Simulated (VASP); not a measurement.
# SnBi2O (P-1) in VASP: reference runs

How does SnBi2O come out in PBE? The cell is run as given.

Everything below comes from runs of VASP 6.6.1. Logs are shortened: lines on timing, memory, paths and dates and some standing lists are left out, and cuts for length are marked.

## (1) The structure

The typed cell holds 4 atoms: a = 4.706 Å, b = 4.768 Å, c = 5.699 Å, α = 87.67°, β = 68.67°, γ = 84.11°.

The cell was built by a generator and needn't be a form met in nature.

## (2) Single point, PBE

INCAR reads:

```
  ALGO = Normal
  EDIFF = 1E-7
  ENCUT = 520
  GGA = PE
  ISIF = 2
  ISMEAR = -1
  LASPH = True
  LCHARG = False
  LREAL = False
  LWAVE = False
  NBANDS = 33
  NELM = 80
  PREC = Accurate
  SIGMA = 0.05
```

KPOINTS reads:

```
k-points
0
Gamma
  6 6 5
```

POSCAR reads:

```
SnBi2O
1.0
    4.7061935300      0.0000000000      0.0000000000
    0.4892613100      4.7432073100      0.0000000000
    2.0725414400      0.0189179900      5.3086355000
Sn Bi O
1 2 1
Direct
    0.0000000000      0.5000000000      0.5000000000
    0.5000000000      0.0000000000      0.0000000000
    0.5000000000      0.5000000000      0.0000000000
    0.5000000000      0.5000000000      0.5000000000
```

Potentials or basis: VASP PAW PBE potentials, release 64 (Sn_d, Bi_d, O).

Command:

```bash
$ cat potpaw_PBE.64/Sn_d/POTCAR potpaw_PBE.64/Bi_d/POTCAR potpaw_PBE.64/O/POTCAR > POTCAR
$ mpirun -np 1 vasp_std > vasp.out
```

OUTCAR:

```text
EDIFF = 1E-7
   ENCUT = 520
   GGA = PE
   ISIF = 2
   ISMEAR = -1
   LASPH = True
   LREAL = False
   NELM = 80
   PREC = Accurate

 ion  position               nearest neighbor table
   1  0.000  0.500  0.500-   4 2.35   4 2.35   3 2.96   3 2.96   2 3.72   2 3.72
   2  0.500  0.000  0.000-   3 2.38   3 2.38   1 3.72   1 3.72
   3  0.500  0.500  0.000-   2 2.38   2 2.38   4 2.85   4 2.85   1 2.96   1 2.96
   4  0.500  0.500  0.500-   1 2.35   1 2.35   3 2.85   3 2.85

  LATTYP: Found a triclinic cell.
 ALAT       =     7.2806109923
 B/A-ratio  =     1.4603382908
 C/A-ratio  =     0.6549414842
 COS(alpha) =     0.0018751363
 COS(beta)  =     0.6231485140
 COS(gamma) =     0.7143403865

  Lattice vectors:

 A1 = (   1.5832801300,  -4.7242893200,   5.3086355000)
 A2 = (  -0.5611106500,   0.0378359800,  10.6172710000)
 A3 = (  -0.4892613100,  -4.7432073100,   0.0000000000)

Analysis of symmetry for initial positions (statically):
=====================================================================
 Subroutine PRICEL returns:
 Original cell was already a primitive cell.

 Routine SETGRP: Setting up the symmetry group for a
 triclinic supercell.

 Subroutine GETGRP returns: Found  2 space group operations
 (whereof  2 operations were pure point group operations)
 out of a pool of  2 trial point group operations.

The static configuration has the point symmetry S_2 .

Analysis of symmetry for dynamics (positions and initial velocities):
=====================================================================
 Subroutine PRICEL returns:
 Original cell was already a primitive cell.

 Routine SETGRP: Setting up the symmetry group for a
 triclinic supercell.

 Subroutine GETGRP returns: Found  2 space group operations
 (whereof  2 operations were pure point group operations)
 out of a pool of  2 trial point group operations.

The dynamic configuration has the point symmetry S_2 .

 Subroutine INISYM returns: Found  2 space group operations
 (whereof  2 operations are pure point group operations),
 and found     1 'primitive' translations

----------------------------------------------------------------------------------------

                                     Primitive cell

  volume of cell :     118.5018

  direct lattice vectors                    reciprocal lattice vectors
     4.706193530  0.000000000  0.000000000     0.212485949 -0.021917902 -0.082878414
     0.489261310  4.743207310  0.000000000     0.000000000  0.210827808 -0.000751311
     2.072541440  0.018917990  5.308635500     0.000000000  0.000000000  0.188372323

  length of vectors
     4.706193530  4.768374169  5.698894347     0.229127704  0.210829147  0.188372323

  position of ions in fractional coordinates (direct lattice)
     1.000000000  0.500000000  0.500000000
     0.500000000  0.000000000  0.000000000
     0.500000000  0.500000000  0.000000000
     0.500000000  0.500000000  0.500000000

  ion indices of the primitive-cell ions
   primitive index   ion index
                 1           1
                 2           2
                 3           3
                 4           4

----------------------------------------------------------------------------------------

 KPOINTS: k-points

Automatic generation of k-mesh.
 Grid dimensions read from file:
 generate k-points for:    6    6    5

 Generating k-lattice:

  Cartesian coordinates                     Fractional coordinates (reciprocal lattice)
     0.035414325 -0.003652984 -0.013813069     0.166666667 -0.000000000  0.000000000
     0.000000000  0.035137968 -0.000125219     0.000000000  0.166666667  0.000000000
     0.000000000  0.000000000  0.037674465     0.000000000  0.000000000  0.200000000

  Length of vectors
     0.038187951  0.035138191  0.037674465

  Shift w.r.t. Gamma in fractional coordinates (k-lattice)
     0.000000000  0.000000000  0.000000000

 Subroutine IBZKPT returns following result:
 ===========================================

 Found     92 irreducible k-points:

 Following reciprocal coordinates:
            Coordinates               Weight
  0.000000  0.000000  0.000000      1.000000
  0.166667  0.000000  0.000000      2.000000
  0.333333  0.000000  0.000000      2.000000
  0.500000  0.000000 -0.000000      1.000000
  0.000000  0.166667 -0.000000      2.000000
  0.166667  0.166667 -0.000000      2.000000
[... 16 lines left out ...]
  0.333333  0.000000  0.200000      2.000000
  0.500000  0.000000  0.200000      2.000000
 [... further k-points ...]
   k-points           NKPTS =     92   k-points in BZ     NKDIM =     92   number of bands    NBANDS=     33
   number of dos      NEDOS =    301   number of ions     NIONS =      4
   total plane-waves  NPLWV =  54432
   dimension x,y,z NGX =    36 NGY =   36 NGZ =   42
   dimension x,y,z NGXF=    72 NGYF=   72 NGZF=   84
   ions per type =               1   2   1
   NGX,Y,Z   is equivalent  to a cutoff of  12.72, 12.55, 12.25 a.u.
   NGXF,Y,Z  is equivalent  to a cutoff of  25.43, 25.10, 24.50 a.u.
 SYSTEM =  unknown system
   PREC   = accura    normal or accurate (medium, high low for compatibility)
   ISTART =      0    job   : 0-new  1-cont  2-samecut
   ICHARG =      2    charge: 1-file 2-atom 10-const
   ISPIN  =      1    spin polarized calculation?
   LNONCOLLINEAR =      F non collinear calculations
   LSORBIT =      F    spin-orbit coupling
   LASPH  =      T    aspherical Exc in radial PAW
   ENCUT  =  520.0 eV  38.22 Ry    6.18 a.u.   8.75  8.87 10.60*2*pi/ulx,y,z
   NELM   =     80;   NELMIN=  2; NELMDL= -5     # of ELM steps
   EDIFF  = 0.1E-06   stopping-criterion for ELM
   LREAL  =      F    real-space projection
   EDIFFG = 0.1E-05   stopping-criterion for IOM
   NSW    =      0    number of steps for IOM
   IBRION =     -1    ionic relax: 0-MD 1-quasi-New 2-CG
   NFREE  =      0    steps in history (QN), initial steepest desc. (CG)
   ISIF   =      2    stress and relaxation
   ISYM   =      2    0-nonsym 1-usesym 2-fastsym
   POTIM  = 0.5000    time-step for ionic-motion
   TEBEG  =    0.0;   TEEND  =   0.0 temperature during run
   PSTRESS=    0.0 pullay stress
   NELECT =      50.0000    total number of electrons
   NUPDOWN=      -1.0000    fix difference up-down
   EMIN   =  10.00;   EMAX   =-10.00  energy-range for DOS
   EFERMI =   0.00;   METHOD = LEGACY
   ISMEAR =    -1;   SIGMA  =   0.05  broadening in eV -4-tet -1-fermi 0-gaus
   EFERMI_NEDOS =   21; number of points for ismear=-14 and -15
   IALGO  =     38    algorithm
   IMIX   =      4    mixing-type and parameters
     AMIX     =   0.40;   BMIX     =  1.00
     AMIX_MAG =   1.60;   BMIX_MAG =  1.00
  volume/ion in A,a.u.               =      29.63       199.92
  Fermi-wavevector in a.u.,A,eV,Ry     =   1.227882  2.320360 20.513419  1.507694
  Thomas-Fermi vector in A             =   2.362828
   LORBIT       =      0    0 simple, 1 ext, 2 COOP (PROOUT), +10 PAW based schemes
   GGA     = PE    functional components
   LHFCALC =     F    Hartree Fock is set to
   AEXX    =    0.0000 exact exchange contribution
   IVDW    =     0    specifies the selected vdW correction
   LEPSILON=     F    determine dielectric tensor
   LRPA    =     F    only Hartree local field effects (RPA)
 non-spin polarized calculation
  energy-cutoff  :      520.00
  volume of cell :      118.50
 maximum number of plane-waves:      3218
   NGX = 17   NGY = 17   NGZ = 21

 number of electron      50.0000000 magnetization

 Free energy of the ion-electron system (eV)
  ---------------------------------------------------
  ext. energy  EPLUGINS =         0.00000000
  ---------------------------------------------------
  free energy    TOTEN  =       -11.32137980 eV

  energy without entropy =      -11.30646418  energy(sigma->0) =      -11.31392199

 E-fermi :   5.2913     XC(G=0):  -8.9783

 val. band max:        5.2843952511   @ k =   0.5000  -0.1667   0.2000
 cond. band min:       5.3044912266   @ k =   0.1667   0.5000   0.4000
 fundamental gap:      0.0200959755
 Fermi energy:         5.2913318294

 k-point     1 :       0.0000    0.0000    0.0000
  band No.  band energies     occupation
      1     -20.7754      2.00000
      2     -19.2962      2.00000
      3     -19.2392      2.00000
      4     -18.5499      2.00000
      5     -18.4858      2.00000
      6     -17.8626      2.00000
[... 25 lines left out ...]
     32      11.2735      0.00000
     33      12.7271      0.00000

 k-point     2 :       0.1667    0.0000    0.0000
  band No.  band energies     occupation
      1     -20.7753      2.00000
      2     -19.2956      2.00000
      3     -19.2395      2.00000
      4     -18.5437      2.00000
      5     -18.4844      2.00000
      6     -17.8622      2.00000
[... 25 lines left out ...]
     32      11.6566      0.00000
     33      11.7793      0.00000

 k-point     3 :       0.3333    0.0000    0.0000
  band No.  band energies     occupation
      1     -20.7750      2.00000
      2     -19.2944      2.00000
      3     -19.2401      2.00000
      4     -18.5313      2.00000
      5     -18.4816      2.00000
      6     -17.8617      2.00000
[... 25 lines left out ...]
     32      11.7795      0.00000
     33      12.1692      0.00000

 k-point     4 :       0.5000    0.0000   -0.0000
  band No.  band energies     occupation
      1     -20.7748      2.00000
      2     -19.2938      2.00000
      3     -19.2404      2.00000
      4     -18.5250      2.00000
      5     -18.4802      2.00000
      6     -17.8617      2.00000
[... 25 lines left out ...]
     32      12.2973      0.00000
     33      12.9556      0.00000

 k-point     5 :       0.0000    0.1667   -0.0000
  band No.  band energies     occupation
      1     -20.5558      2.00000
      2     -19.2150      2.00000
      3     -19.1582      2.00000
      4     -18.5468      2.00000
      5     -18.4823      2.00000
      6     -17.8687      2.00000
[... 604 lines left out ...]
 k-point    22 :       0.1667    0.0000    0.2000
  band No.  band energies     occupation
      1     -20.7754      2.00000
      2     -19.2962      2.00000
      3     -19.2395      2.00000
      4     -18.5494      2.00000
      5     -18.4841      2.00000
      6     -17.8624      2.00000
[... 25 lines left out ...]
     32      11.3101      0.00000
     33      12.4194      0.00000

 k-point    23 :       0.3333    0.0000    0.2000
  band No.  band energies     occupation
      1     -20.7753      2.00000
      2     -19.2959      2.00000
      3     -19.2401      2.00000
      4     -18.5453      2.00000
      5     -18.4826      2.00000
      6     -17.8622      2.00000
[... 25 lines left out ...]
     32      11.4059      0.00000
     33      11.5684      0.00000

 k-point    24 :       0.5000    0.0000    0.2000
  band No.  band energies     occupation
      1     -20.7750      2.00000
      2     -19.2947      2.00000
      3     -19.2404      2.00000
      4     -18.5334      2.00000
      5     -18.4803      2.00000
      6     -17.8620      2.00000
[... 25 lines left out ...]
     32      11.9030      0.00000
     33      12.5567      0.00000

 [... further k-points ...]
[... 5 lines left out ...]
  --------------------------------------------------------------------------------------
  -------------------------------------------------------------------------------------
  Total       -2.8565956     41.9260434      3.7749017      4.3420407     -0.2509871     -2.8929527
  in kB      -38.6219813    566.8519767     51.0377397     58.7056197     -3.3934165    -39.1135402
  external PRESSURE =     193.0892451 kB  Pullay stress =       0.0000000 kB

 VOLUME and BASIS-vectors are now :
 -----------------------------------------------------------------------------
  energy-cutoff  :      520.00
  volume of cell :      118.50
      direct lattice vectors                 reciprocal lattice vectors
     4.706193530  0.000000000  0.000000000     0.212485949 -0.021917902 -0.082878414
     0.489261310  4.743207310  0.000000000     0.000000000  0.210827808 -0.000751311
     2.072541440  0.018917990  5.308635500     0.000000000  0.000000000  0.188372323

 POSITION                                       TOTAL-FORCE (eV/Angst)
 -----------------------------------------------------------------------------------
      1.28090      2.38106      2.65432         0.000000     -0.000000      0.000000
      2.35310      0.00000      0.00000         0.000000      0.000000      0.000000
      2.59773      2.37160      0.00000         0.000000     -0.000000      0.000000
      3.63400      2.38106      2.65432         0.000000      0.000000      0.000000
 -----------------------------------------------------------------------------------
    total drift:                               -0.000000      0.000000     -0.000000

  FREE ENERGIE OF THE ION-ELECTRON SYSTEM (eV)
  ---------------------------------------------------
  free  energy   TOTEN  =       -11.3213797976 eV

  energy  without entropy=      -11.3064641825  energy(sigma->0) =      -11.31392199
```

It took 2.9 min on 1 thread of Intel Xeon 6975P-C (Granite Rapids), shared host; peak memory 0.44 GiB.

What came out:

```yaml
Free_energy: -11.3214 eV
Pressure: 19.3 GPa
Band_gap_on_the_k_mesh: none (metal or under the smearing width)
```

Stress tensor (GPa, compression positive):
```
-3.86  5.87 -3.91
 5.87 56.69 -0.34
-3.91 -0.34  5.10
```

Caveat: so large a pressure means that the cell lies far from this level's equilibrium, or that cutoff or potentials fall short; spin-orbit coupling is left out, which moves the levels of the heavy elements.
